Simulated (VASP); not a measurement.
These are PBEsol GGA, VASP's PBE PAW potentials (set 64) (plane waves; VASP) values and carry that method's errors.

VASP input:

### KPOINTS
```
Automatic mesh
0
Gamma
3 3 3
0 0 0
```

### INCAR
```
SYSTEM  =  KCrF6
PREC  =  Accurate; ENCUT  =  400; LREAL  =  .False.
LASPH  =  .True.
EDIFF  =  1E-6; NELM  =  100; ALGO  =  Normal
LMAXMIX  =  4
ISMEAR  =  -1; SIGMA  =  0.02
GGA  =  PS
ISPIN  =  2
ISIF  =  2
LWAVE  =  .False.; LCHARG  =  .False.; LORBIT  =  11
```

File POSCAR:
```
KCrF6
4.8338490
  0.7549935879   0.4358957013   0.4898773214
 -0.7549935879   0.4358957013   0.4898773214
  0.0000000000  -0.8717914027   0.4898773214
K Cr F
1 1 6
Cartesian
  0.0073559025  -0.0034283197   0.0039949496
 -0.0040158109  -0.0026280152   0.7412946096
  0.2321665682   0.1781802140   0.5372621749
 -0.2399596121  -0.1706383466   0.9574495485
 -0.2717916517   0.1132212930   0.5043193947
  0.2694156869  -0.1274816209   0.9407403230
  0.0434091113  -0.2859580416   0.5068501009
 -0.0365801943   0.2987319651   0.9518012630
```

POTCAR, in this order: K_sv Cr_pv F (PBE.64 set). Program: vasp_std. The INCAR's line for the spin-polarised start is left out here.

Output

**OUTCAR**
```
 ion  position               nearest neighbor table
   1  0.006  0.997  0.005-   8 2.77   5 2.77   4 2.78   7 2.79   5 2.83   6 2.83   3 2.85   7 2.85
  LATTYP: Found a trigonal (rhomboedric) cell.
 ALAT       =     4.8338490961
 COS(alpha) =    -0.1400303202
 Subroutine PRICEL returns:
 Original cell was already a primitive cell.
 Subroutine GETGRP returns: Found  1 space group operations
The static configuration has the point symmetry C_1 .
The dynamic configuration has the point symmetry C_1 .
The overall configuration has the point symmetry C_1 .
 Subroutine INISYM returns: Found  1 space group operations
 Subroutine IBZKPT returns following result:
 Found     14 irreducible k-points:

 Following reciprocal coordinates:
            Coordinates               Weight
  0.000000  0.000000  0.000000      1.000000
  0.333333  0.000000  0.000000      2.000000
  0.000000  0.333333  0.000000      2.000000
  0.000000  0.000000  0.333333      2.000000
  0.333333  0.333333  0.000000      2.000000
 -0.333333 -0.000000 -0.333333      2.000000
  0.000000  0.333333  0.333333      2.000000
 -0.333333  0.333333  0.000000      2.000000
  0.333333  0.000000 -0.333333      2.000000
 -0.000000 -0.333333  0.333333      2.000000
  0.333333  0.333333  0.333333      2.000000
 -0.333333  0.333333  0.333333      2.000000
  0.333333 -0.333333  0.333333      2.000000
  0.333333  0.333333 -0.333333      2.000000
   k-points           NKPTS =     14   k-points in BZ     NKDIM =     14   number of bands    NBANDS=     39
   number of dos      NEDOS =    301   number of ions     NIONS =      8
   total plane-waves  NPLWV =  32768
   dimension x,y,z NGX =    32 NGY =   32 NGZ =   32
   dimension x,y,z NGXF=    64 NGYF=   64 NGZF=   64
   ions per type =               1   1   6
   PREC   = accura    normal or accurate (medium, high low for compatibility)
   ISTART =      0    job   : 0-new  1-cont  2-samecut
   ICHARG =      2    charge: 1-file 2-atom 10-const
...
```

**OSZICAR**
```
       N       E                     dE             d eps       ncg     rms          rms(c)
DAV:   1     0.578770552210E+03    0.57877E+03   -0.31749E+04  2200   0.136E+03
DAV:   2    -0.148801232696E+02   -0.59365E+03   -0.57218E+03  2724   0.411E+02
DAV:   3    -0.541394990497E+02   -0.39259E+02   -0.39039E+02  2520   0.116E+02
DAV:   4    -0.551669159950E+02   -0.10274E+01   -0.10256E+01  3491   0.164E+01
DAV:   5    -0.551812316444E+02   -0.14316E-01   -0.14313E-01  2603   0.181E+00    0.429E+01
DAV:   6    -0.495183772729E+02    0.56629E+01   -0.60602E+01  2480   0.766E+01    0.399E+01
DAV:   7    -0.462985648972E+02    0.32198E+01   -0.50347E+01  2255   0.872E+01    0.190E+01
DAV:   8    -0.432872483728E+02    0.30113E+01   -0.32080E+00  2710   0.191E+01    0.775E+00
DAV:   9    -0.429431340491E+02    0.34411E+00   -0.60481E-01  2715   0.745E+00    0.592E+00
DAV:  10    -0.429487808508E+02   -0.56468E-02   -0.10790E-01  2437   0.236E+00    0.607E+00
DAV:  11    -0.429232970066E+02    0.25484E-01   -0.10090E-02  2537   0.113E+00    0.606E+00
DAV:  12    -0.429128196605E+02    0.10477E-01   -0.15031E-02  2462   0.142E+00    0.474E+00
DAV:  13    -0.428783816947E+02    0.34438E-01   -0.29187E-02  2518   0.224E+00    0.380E+00
DAV:  14    -0.428766802520E+02    0.17014E-02   -0.15446E-02  2695   0.125E+00    0.461E+00
DAV:  15    -0.428628789538E+02    0.13801E-01   -0.11356E-02  2401   0.126E+00    0.331E+00
DAV:  16    -0.428775637566E+02   -0.14685E-01   -0.10940E-02  2394   0.945E-01    0.366E+00
DAV:  17    -0.428729139659E+02    0.46498E-02   -0.28178E-03  2408   0.531E-01    0.300E+00
DAV:  18    -0.428707873470E+02    0.21266E-02   -0.99218E-04  2756   0.382E-01    0.259E+00
DAV:  19    -0.428720298169E+02   -0.12425E-02   -0.38560E-03  2462   0.804E-01    0.186E+00
DAV:  20    -0.428724627138E+02   -0.43290E-03   -0.40184E-03  2422   0.680E-01    0.198E+00
DAV:  21    -0.428710459676E+02    0.14167E-02   -0.15636E-03  2564   0.480E-01    0.124E+00
DAV:  22    -0.428712650248E+02   -0.21906E-03   -0.53739E-04  2464   0.222E-01    0.119E+00
DAV:  23    -0.428712936154E+02   -0.28591E-04   -0.15571E-04  2729   0.150E-01    0.107E+00
DAV:  24    -0.428717513143E+02   -0.45770E-03   -0.16771E-03  2436   0.487E-01    0.700E-01
DAV:  25    -0.428720557279E+02   -0.30441E-03   -0.53763E-04  2485   0.280E-01    0.437E-01
DAV:  26    -0.428721625349E+02   -0.10681E-03   -0.20709E-04  2411   0.147E-01    0.412E-01
DAV:  27    -0.428721064947E+02    0.56040E-04   -0.77633E-05  2576   0.110E-01    0.286E-01
DAV:  28    -0.428722277169E+02   -0.12122E-03   -0.97500E-05  2580   0.129E-01    0.196E-01
DAV:  29    -0.428722498475E+02   -0.22131E-04   -0.38332E-05  2464   0.644E-02    0.141E-01
DAV:  30    -0.428722528372E+02   -0.29897E-05   -0.21911E-05  2429   0.661E-02    0.454E-02
DAV:  31    -0.428722523317E+02    0.50550E-06   -0.12331E-05  2618   0.379E-02    0.239E-02
DAV:  32    -0.428722537408E+02   -0.14091E-05   -0.33809E-06  2477   0.211E-02    0.183E-02
DAV:  33    -0.428722536818E+02    0.58983E-07   -0.36622E-07  1512   0.723E-03
   1 F= -.42872254E+02 E0= -.42866126E+02  d E =-.122558E-01  mag=     1.0000
```

### OUTCAR
```
------------------------ aborting loop because EDIFF is reached ----------------------------------------
  FORCE on cell =-STRESS in cart. coord.  units (eV):
  Direction    XX          YY          ZZ          XY          YZ          ZX
  --------------------------------------------------------------------------------------
  Total       -5.5754909     -6.1455640     -6.8189643      0.8163416     -0.7393663     -0.4489422
  in kB      -81.7617201    -90.1215506    -99.9966211     11.9712317    -10.8424289     -6.5835076
  external PRESSURE =     -90.6266306 kB  Pullay stress =       0.0000000 kB
  volume of cell :      109.26
      direct lattice vectors                 reciprocal lattice vectors
     3.649525000  2.107054000  2.367993000     0.137004131  0.079099381  0.140766182
    -3.649525000  2.107054000  2.367993000    -0.137004131  0.079099381  0.140766182
     0.000000000 -4.214108000  2.367993000     0.000000000 -0.158198762  0.140766182
 POSITION                                       TOTAL-FORCE (eV/Angst)
 -----------------------------------------------------------------------------------
     -3.61397      2.09048      2.38730        -0.031127      0.017178      0.040026
     -0.01941     -0.01270      3.58331        -0.441711      0.411053     -1.145049
      1.12226      0.86130      2.59704         0.461959      0.435656     -0.345774
     -1.15993     -0.82484      4.62817        -0.266973     -0.287821     -0.004621
     -1.31380      0.54729      2.43780         0.254038     -0.120418      0.637782
      1.30231     -0.61623      4.54740         0.372789     -0.137934      0.491873
      0.20983     -1.38228      2.45004        -0.265428     -0.116366      0.375081
     -0.17682      1.44403      4.60086        -0.083547     -0.201349     -0.049317
 -----------------------------------------------------------------------------------
    total drift:                               -0.000336      0.001355      0.004941
  FREE ENERGIE OF THE ION-ELECTRON SYSTEM (eV)
  ---------------------------------------------------
  free  energy   TOTEN  =       -42.8722536818 eV

  energy  without entropy=      -42.8599978586  energy(sigma->0) =      -42.86612577

 total charge

# of ion       s       p       d       tot
------------------------------------------
    1        1.950   5.572   0.017   7.538
    2        0.433   6.634   4.032  11.099
    3        1.783   4.326   0.000   6.109
    4        1.782   4.323   0.000   6.105
    5        1.779   4.319   0.000   6.098
    6        1.782   4.325   0.000   6.107
    7        1.780   4.322   0.000   6.102
    8        1.780   4.320   0.000   6.100
--------------------------------------------------
tot         13.070  38.142   4.048  55.260

 magnetization (x)

# of ion       s       p       d       tot
------------------------------------------
    1        0.000   0.000   0.000   0.000
    2        0.005   0.011   0.978   0.994
    3        0.000  -0.010   0.000  -0.010
    4        0.000  -0.010   0.000  -0.010
    5        0.000  -0.007   0.000  -0.007
    6        0.000   0.003   0.000   0.003
    7        0.000  -0.002   0.000  -0.002
    8        0.000  -0.000   0.000  -0.000
--------------------------------------------------
tot          0.005  -0.015   0.978   0.968
```
(Selected blocks of OUTCAR.)

At this cut-off the stress carries a Pulay error, which pulls relaxed volumes low. The run has a spin-polarised start. Other spin orders were not tried in this run.

The structure comes from a computed database's KCrF6 entry (R-3); how it stands against other phases isn't given here. The cell was not relaxed at this level, atoms are displaced from their ideal sites. The k-mesh is coarse (spacing up to 0.44 per Å, 2π included), so the numbers may not be converged in it.
